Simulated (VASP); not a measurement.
These are PBE GGA, VASP's PBE PAW potentials (set 64) (plane waves; VASP) values and carry that method's errors.

VASP ran on this input.

### KPOINTS
```
Automatic mesh
0
Gamma
8 8 1
0 0 0
```

**POSCAR**
```
TiN on Fe
1
    2.9981330000     0.0000000000     0.0000000000
    0.0000000000     2.9981330000     0.0000000000
    0.0000000000     0.0000000000    30.7350000000
Fe N Ti
6 4 4
Direct
  0.5000000000   0.0000000000   0.2460069548
  0.0000000000   0.5000000000   0.2907564978
  0.5000000000   0.0000000000   0.3387182922
  0.0000000000   0.5000000000   0.3839944485
  0.5000000000   0.0000000000   0.4318297324
  0.0000000000   0.5000000000   0.4688139694
  0.5000000000   0.0000000000   0.5518605146
  0.5000000000   0.0000000000   0.6877167107
  0.0000000000   0.5000000000   0.6183460620
  0.0000000000   0.5000000000   0.7587854245
  0.0000000000   0.5000000000   0.5494755827
  0.5000000000   0.0000000000   0.6181016887
  0.0000000000   0.5000000000   0.6879225064
  0.5000000000   0.0000000000   0.7522496151
```

### INCAR
```
SYSTEM = TiN on Fe
PREC = Normal; ENCUT = 450; LREAL = Auto
LASPH = .TRUE.; SYMPREC = 1E-4
EDIFF = 1E-5; NELM = 100; NELMIN = 4
ALGO = Normal; LMAXMIX = 4
ISMEAR = 1; SIGMA = 0.1
GGA = PE
MAGMOM = 2.5 2.5 2.5 2.5 2.5 2.5 0.0 0.0 0.0 0.0 0.0 0.0 0.0 0.0
ISPIN = 2
IBRION = 2; NSW = 120; ISIF = 2
EDIFFG = -0.03
LWAVE = .TRUE.; LCHARG = .FALSE.; LORBIT = 10
DIPOL = 0.5 0.5 0.5
LDIPOL = .TRUE.; IDIPOL = 3
```

POTCAR, in this order: Fe N Ti (PBE.64 set). Program: vasp_std.

What VASP printed:

File OSZICAR:
```
...
DAV:   4    -0.123072074947E+03    0.56263E-02   -0.42169E-02  6388   0.112E+00    0.388E-01
DAV:   5    -0.123070721721E+03    0.13532E-02   -0.93369E-03  6100   0.801E-01    0.202E-01
DAV:   6    -0.123070462188E+03    0.25953E-03   -0.80215E-04  5786   0.316E-01    0.323E-02
DAV:   7    -0.123070474275E+03   -0.12086E-04   -0.19295E-04  5310   0.116E-01    0.555E-02
DAV:   8    -0.123070457293E+03    0.16982E-04   -0.10064E-04  5182   0.107E-01    0.326E-02
DAV:   9    -0.123070440852E+03    0.16440E-04   -0.58070E-05  3472   0.632E-02    0.197E-02
DAV:  10    -0.123070438733E+03    0.21197E-05   -0.50671E-05  3740   0.589E-02
  39 F= -.12307044E+03 E0= -.12307177E+03  d E =-.353466E-03  mag=    15.7447
       N       E                     dE             d eps       ncg     rms          rms(c)
DAV:   1    -0.123070381970E+03    0.58882E-04   -0.13023E-02  3500   0.456E-01    0.597E-02
DAV:   2    -0.123070750893E+03   -0.36892E-03   -0.13033E-03  5554   0.228E-01    0.164E-01
DAV:   3    -0.123072172803E+03   -0.14219E-02   -0.10523E-02  6120   0.424E-01    0.314E-01
DAV:   4    -0.123070551189E+03    0.16216E-02   -0.67399E-03  5820   0.561E-01    0.123E-01
DAV:   5    -0.123070482484E+03    0.68705E-04   -0.10341E-03  5358   0.314E-01    0.902E-02
DAV:   6    -0.123070421337E+03    0.61147E-04   -0.21602E-04  4576   0.148E-01    0.167E-02
DAV:   7    -0.123070423604E+03   -0.22672E-05   -0.29429E-05  3478   0.562E-02
  40 F= -.12307042E+03 E0= -.12307175E+03  d E =-.338337E-03  mag=    15.7467
       N       E                     dE             d eps       ncg     rms          rms(c)
DAV:   1    -0.123070010983E+03    0.41035E-03   -0.19619E-01  3480   0.177E+00    0.242E-01
DAV:   2    -0.123088786756E+03   -0.18776E-01   -0.62375E-02  5614   0.114E+00    0.110E+00
DAV:   3    -0.123086933570E+03    0.18532E-02   -0.25942E-01  6270   0.176E+00    0.102E+00
DAV:   4    -0.123073261787E+03    0.13672E-01   -0.87919E-02  6072   0.228E+00    0.551E-01
DAV:   5    -0.123071337796E+03    0.19240E-02   -0.16918E-02  5964   0.118E+00    0.316E-01
DAV:   6    -0.123070742730E+03    0.59507E-03   -0.17244E-03  5832   0.489E-01    0.573E-02
DAV:   7    -0.123070753520E+03   -0.10790E-04   -0.32466E-04  5496   0.142E-01    0.579E-02
DAV:   8    -0.123070754049E+03   -0.52913E-06   -0.23436E-04  5340   0.137E-01    0.499E-02
DAV:   9    -0.123070746418E+03    0.76310E-05   -0.85358E-05  5002   0.851E-02
  41 F= -.12307075E+03 E0= -.12307211E+03  d E =-.322814E-03  mag=    15.7498
       N       E                     dE             d eps       ncg     rms          rms(c)
DAV:   1    -0.123069636411E+03    0.11176E-02   -0.29949E-01  3482   0.220E+00    0.299E-01
DAV:   2    -0.123079679607E+03   -0.10043E-01   -0.35840E-02  5508   0.117E+00    0.854E-01
DAV:   3    -0.123116281536E+03   -0.36602E-01   -0.36568E-01  6182   0.190E+00    0.173E+00
DAV:   4    -0.123075317961E+03    0.40964E-01   -0.26148E-01  6124   0.292E+00    0.722E-01
DAV:   5    -0.123072513234E+03    0.28047E-02   -0.36258E-02  6064   0.169E+00    0.477E-01
DAV:   6    -0.123070863371E+03    0.16499E-02   -0.53666E-03  5904   0.784E-01    0.999E-02
DAV:   7    -0.123070789645E+03    0.73726E-04   -0.91121E-04  5706   0.233E-01    0.935E-02
DAV:   8    -0.123070774214E+03    0.15431E-04   -0.45340E-04  5654   0.214E-01    0.628E-02
DAV:   9    -0.123070764936E+03    0.92782E-05   -0.10597E-04  5052   0.102E-01    0.443E-02
DAV:  10    -0.123070775987E+03   -0.11052E-04   -0.15641E-04  5290   0.116E-01    0.577E-02
DAV:  11    -0.123070738787E+03    0.37200E-04   -0.18861E-04  5230   0.144E-01    0.341E-02
DAV:  12    -0.123070713218E+03    0.25568E-04   -0.31463E-05  3590   0.725E-02    0.213E-02
DAV:  13    -0.123070699639E+03    0.13580E-04   -0.36681E-05  3328   0.578E-02    0.177E-02
DAV:  14    -0.123070678185E+03    0.21454E-04   -0.13216E-05  2822   0.340E-02    0.118E-02
DAV:  15    -0.123070667718E+03    0.10467E-04   -0.35851E-06  2110   0.125E-02    0.129E-02
DAV:  16    -0.123070665598E+03    0.21199E-05   -0.18885E-06  1852   0.142E-02
  42 F= -.12307067E+03 E0= -.12307199E+03  d E =-.241994E-03  mag=    15.7579
       N       E                     dE             d eps       ncg     rms          rms(c)
DAV:   1    -0.123070576380E+03    0.91338E-04   -0.66615E-02  3480   0.984E-01    0.155E-01
DAV:   2    -0.123072080092E+03   -0.15037E-02   -0.56587E-03  5498   0.674E-01    0.356E-01
DAV:   3    -0.123076777155E+03   -0.46971E-02   -0.32714E-02  5858   0.908E-01    0.560E-01
DAV:   4    -0.123075774052E+03    0.10031E-02   -0.72717E-02  6446   0.124E+00    0.676E-01
DAV:   5    -0.123071035930E+03    0.47381E-02   -0.22460E-02  6098   0.102E+00    0.183E-01
DAV:   6    -0.123070866536E+03    0.16939E-03   -0.50014E-04  5650   0.281E-01    0.360E-02
DAV:   7    -0.123070887506E+03   -0.20970E-04   -0.17052E-04  5176   0.109E-01    0.523E-02
DAV:   8    -0.123070884151E+03    0.33543E-05   -0.95610E-05  4928   0.116E-01
  43 F= -.12307088E+03 E0= -.12307223E+03  d E =-.218553E-03  mag=    15.7611
       N       E                     dE             d eps       ncg     rms          rms(c)
DAV:   1    -0.123069418115E+03    0.14694E-02   -0.37666E-01  3480   0.234E+00    0.368E-01
DAV:   2    -0.123076186407E+03   -0.67683E-02   -0.29018E-02  5554   0.172E+00    0.831E-01
DAV:   3    -0.123080729342E+03   -0.45429E-02   -0.11190E-01  5986   0.317E+00    0.112E+00
DAV:   4    -0.123150562790E+03   -0.69833E-01   -0.50133E-01  6336   0.317E+00    0.237E+00
DAV:   5    -0.123072083274E+03    0.78480E-01   -0.36138E-01  6236   0.192E+00    0.450E-01
DAV:   6    -0.123071034454E+03    0.10488E-02   -0.43188E-03  5800   0.783E-01    0.102E-01
DAV:   7    -0.123071070553E+03   -0.36099E-04   -0.13778E-03  5580   0.312E-01    0.115E-01
DAV:   8    -0.123071019159E+03    0.51394E-04   -0.79889E-04  5692   0.318E-01    0.829E-02
DAV:   9    -0.123070975299E+03    0.43860E-04   -0.26278E-04  5758   0.184E-01    0.543E-02
DAV:  10    -0.123070989121E+03   -0.13822E-04   -0.25462E-04  5614   0.151E-01    0.613E-02
DAV:  11    -0.123070930265E+03    0.58856E-04   -0.18179E-04  5084   0.126E-01    0.219E-02
DAV:  12    -0.123070910879E+03    0.19386E-04   -0.24466E-05  3250   0.551E-02    0.243E-02
DAV:  13    -0.123070903110E+03    0.77688E-05   -0.13083E-05  3000   0.480E-02
  44 F= -.12307090E+03 E0= -.12307218E+03  d E =-.237512E-03  mag=    15.7683
       N       E                     dE             d eps       ncg     rms          rms(c)
DAV:   1    -0.123070776315E+03    0.13456E-03   -0.33017E-02  3498   0.693E-01    0.110E-01
DAV:   2    -0.123077350706E+03   -0.65744E-02   -0.25315E-02  6198   0.984E-01    0.714E-01
DAV:   3    -0.123072415316E+03    0.49354E-02   -0.57544E-02  6374   0.112E+00    0.299E-01
DAV:   4    -0.123071809081E+03    0.60624E-03   -0.12580E-02  6028   0.564E-01    0.287E-01
DAV:   5    -0.123070962711E+03    0.84637E-03   -0.37766E-03  6020   0.536E-01    0.881E-02
DAV:   6    -0.123070932638E+03    0.30072E-04   -0.23704E-04  5630   0.192E-01    0.383E-02
DAV:   7    -0.123070949457E+03   -0.16818E-04   -0.84081E-05  4590   0.939E-02    0.362E-02
DAV:   8    -0.123070952078E+03   -0.26214E-05   -0.45755E-05  3504   0.832E-02
  45 F= -.12307095E+03 E0= -.12307223E+03  d E =-.286480E-03  mag=    15.7711
       N       E                     dE             d eps       ncg     rms          rms(c)
DAV:   1    -0.123071070628E+03   -0.12117E-03   -0.12654E-02  3488   0.443E-01    0.734E-02
DAV:   2    -0.123071366913E+03   -0.29629E-03   -0.10480E-03  5874   0.353E-01    0.178E-01
DAV:   3    -0.123073175359E+03   -0.18084E-02   -0.10796E-02  6172   0.480E-01    0.353E-01
DAV:   4    -0.123071462609E+03    0.17127E-02   -0.14006E-02  6130   0.571E-01    0.157E-01
DAV:   5    -0.123071241033E+03    0.22158E-03   -0.17737E-03  5872   0.393E-01    0.114E-01
DAV:   6    -0.123071153305E+03    0.87728E-04   -0.48776E-04  5204   0.214E-01    0.349E-02
DAV:   7    -0.123071162209E+03   -0.89038E-05   -0.57553E-05  4170   0.809E-02
  46 F= -.12307116E+03 E0= -.12307246E+03  d E =-.210131E-03  mag=    15.7727
```

**OUTCAR**
```
------------------------ aborting loop because EDIFF is reached ----------------------------------------
  FORCE on cell =-STRESS in cart. coord.  units (eV):
  Direction    XX          YY          ZZ          XY          YZ          ZX
  --------------------------------------------------------------------------------------
  Total      -10.1665433    -10.1665433     -0.3613330      0.0000000      0.0000000      0.0000000
  in kB      -58.9588344    -58.9588344     -2.0954784      0.0000000      0.0000000      0.0000000
  external PRESSURE =     -40.0043824 kB  Pullay stress =       0.0000000 kB
  volume of cell :      276.27
      direct lattice vectors                 reciprocal lattice vectors
     2.998133000  0.000000000  0.000000000     0.333540907  0.000000000  0.000000000
     0.000000000  2.998133000  0.000000000     0.000000000  0.333540907  0.000000000
     0.000000000  0.000000000 30.735000000     0.000000000  0.000000000  0.032536197
 POSITION                                       TOTAL-FORCE (eV/Angst)
 -----------------------------------------------------------------------------------
      1.49907      0.00000      7.51612         0.000000      0.000000     -0.014689
      0.00000      1.49907      8.75474         0.000000      0.000000     -0.025575
      1.49907      0.00000     10.14322         0.000000      0.000000      0.009815
      0.00000      1.49907     11.49071         0.000000      0.000000      0.008248
      1.49907      0.00000     12.87150         0.000000      0.000000     -0.004333
      0.00000      1.49907     14.11683         0.000000      0.000000     -0.008961
      1.49907      0.00000     17.05892         0.000000      0.000000      0.017241
      1.49907      0.00000     21.34084         0.000000      0.000000      0.018578
      0.00000      1.49907     19.16896         0.000000      0.000000     -0.002433
      0.00000      1.49907     23.52327         0.000000      0.000000     -0.004843
      0.00000      1.49907     17.09534         0.000000      0.000000     -0.006280
      1.49907      0.00000     19.19497         0.000000      0.000000      0.020108
      0.00000      1.49907     21.33103         0.000000      0.000000     -0.017484
      1.49907      0.00000     23.35855         0.000000      0.000000      0.010608
 -----------------------------------------------------------------------------------
    total drift:                                0.000000      0.000000     -0.004795
  FREE ENERGIE OF THE ION-ELECTRON SYSTEM (eV)
  ---------------------------------------------------
  free  energy   TOTEN  =      -123.0711622089 eV

  energy  without entropy=     -123.0750694114  energy(sigma->0) =     -123.07246461

 total charge

# of ion       s       p       d       tot
------------------------------------------
    1        0.455   0.318   6.131   6.904
    2        0.464   0.473   6.231   7.168
    3        0.463   0.480   6.189   7.132
    4        0.462   0.478   6.193   7.134
    5        0.468   0.468   6.235   7.171
    6        0.460   0.328   6.150   6.939
    7        1.269   2.399   0.000   3.668
    8        1.260   2.480   0.000   3.739
    9        1.259   2.470   0.000   3.729
   10        1.261   2.400   0.000   3.661
   11        0.460   0.786   2.642   3.887
   12        0.473   0.857   2.795   4.126
   13        0.467   0.839   2.804   4.110
   14        0.462   0.778   2.706   3.947
--------------------------------------------------
tot          9.682  15.555  48.077  73.314

 magnetization (x)

# of ion       s       p       d       tot
------------------------------------------
    1        0.003  -0.011   2.973   2.964
    2       -0.016  -0.049   2.506   2.441
    3       -0.008  -0.058   2.634   2.568
    4       -0.010  -0.053   2.604   2.541
    5       -0.018  -0.046   2.479   2.416
    6       -0.001  -0.012   2.827   2.814
    7        0.001   0.013   0.000   0.014
    8       -0.000  -0.001   0.000  -0.001
    9        0.000   0.004   0.000   0.005
   10        0.000   0.003   0.000   0.003
   11       -0.004  -0.002  -0.079  -0.085
   12       -0.000  -0.000  -0.029  -0.029
   13        0.000   0.000  -0.001  -0.001
   14       -0.000  -0.000  -0.013  -0.013
--------------------------------------------------
tot         -0.052  -0.212  15.901  15.637

 reached required accuracy - stopping structural energy minimisation
```
(Selected blocks of OUTCAR.)

CONTCAR:
```
TiN on Fe
   1.00000000000000
     2.9981330000000002    0.0000000000000000    0.0000000000000000
     0.0000000000000000    2.9981330000000002    0.0000000000000000
     0.0000000000000000    0.0000000000000000   30.7349999999999994
  Fe              N               Ti
     6     4     4
Direct
     0.5000000000000000    0.0000000000000000    0.2445458591510769
     0.0000000000000000    0.5000000000000000    0.2848460468889446
     0.5000000000000000    0.0000000000000000    0.3300219588081343
     0.0000000000000000    0.5000000000000000    0.3738640747119419
     0.5000000000000000    0.0000000000000000    0.4187896450351211
     0.0000000000000000    0.5000000000000000    0.4593080452169388
     0.5000000000000000    0.0000000000000000    0.5550323491206095
     0.5000000000000000    0.0000000000000000    0.6943496193957857
     0.0000000000000000    0.5000000000000000    0.6236850042570189
     0.0000000000000000    0.5000000000000000    0.7653577809959233
     0.0000000000000000    0.5000000000000000    0.5562174257312960
     0.5000000000000000    0.0000000000000000    0.6245311611604047
     0.0000000000000000    0.5000000000000000    0.6940307144028348
     0.5000000000000000    0.0000000000000000    0.7599983149239632
```

At this cut-off the stress carries a Pulay error, which pulls relaxed volumes low. The moments were started parallel, and other spin orders were not tried in this run.

The cell is a stack of two materials on one in-plane lattice, that of TiN, with vacuum above and below. The bcc Fe film is stretched in plane to fit it, and the cell was held fixed, so the large in-plane stress is mostly this strain and the Fe moments are those of a strained film. At the interface Fe sits directly over Ti. Symmetry keeps the atoms from sliding sideways, and other registries, such as Fe over N, were not tried in this run.
